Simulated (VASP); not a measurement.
Energy against volume of Cu$_{3}$Au (L1_2). Computed with MS2 meta-GGA, VASP's PBE PAW potentials (set 64) (plane waves; VASP 6.6.1). Settings: 520 eV cut-off, 8×8×8 Γ-centred mesh, first-order Methfessel-Paxton smearing of 0.10 eV, potentials Cu Au.

```tsv
V (Å³/atom)	E (eV/atom)
12.296	-0.37259
12.677	-0.38169
13.057	-0.37730
13.437	-0.36087
```

**Question.** Fit these four points and predict the energy of the run at 11.916 Å³/atom.

**Answer.** A cubic in V^(−2/3), the third-order Birch-Murnaghan form, passes through the four points with V0 = 12.74 Å³/atom and B0 = 187 GPa, and gives -0.3485 eV/atom there. The run gave -0.3485 eV/atom, +0.0 meV/atom from the fit; all five points give B0 = 187 GPa.

The compound is Cu3Au in the L1_2 structure. It was relaxed first.
